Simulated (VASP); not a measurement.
Input of a VASP 6.6.1 run:

File INCAR:

```
SYSTEM = GaWSe2N
ALGO = Normal
DIPOL = 0.5 0.5 0.516
EDIFF = 1E-7
ENCUT = 520
GGA = PS
IDIPOL = 3
ISIF = 2
ISMEAR = 0
LASPH = .TRUE.
LCHARG = .FALSE.
LDIPOL = .TRUE.
LREAL = .FALSE.
LWAVE = .FALSE.
NBANDS = 30
NELM = 100
PREC = Accurate
SIGMA = 0.04
```

Contents of KPOINTS:

```
k-points
0
G
  12 12 1
  0 0 0
```

File POSCAR:

```
GaWSe2N
1.0
    3.2384901340      0.0000000000      0.0000000000
   -1.6192450670      2.8046147259      0.0000000000
    0.0000000000      0.0000000000     21.5600000000
Se W Ga N
2 1 1 1
Direct
    0.6666666667      0.3333333333      0.3460095306
    0.6666666667      0.3333333333      0.5025025657
    0.3333333333      0.6666666667      0.4242550068
    0.3333333333      0.6666666667      0.6542400182
    0.0000000000      0.0000000000      0.6546255316
```

Potentials or basis: VASP PAW PBE potentials, release 64 (Se, W_sv, Ga_d, N).

Run with:

```sh
$ cat potpaw_PBE.64/Se/POTCAR potpaw_PBE.64/W_sv/POTCAR potpaw_PBE.64/Ga_d/POTCAR potpaw_PBE.64/N/POTCAR > POTCAR
$ mpirun -np 1 vasp_std > vasp.out
```

(1) Estimate the band gap on the k mesh.

(2) Predict the largest force.

Answers

(1) 1.61 eV, indirect (least direct gap 1.80 eV).

(2) 0.037 eV/Å.

Caveat: the PAW data sets were made with another functional, which shifts forces and pressure a little; spin-orbit coupling is left out, which moves the levels of the heavy elements.

Timing: the PBEsol single point behind this (5 atoms in its input) needed 4.3 min of wall time on one MPI rank of AMD EPYC 7R13 (Zen 3). The host was shared with other jobs, which can slow a run.
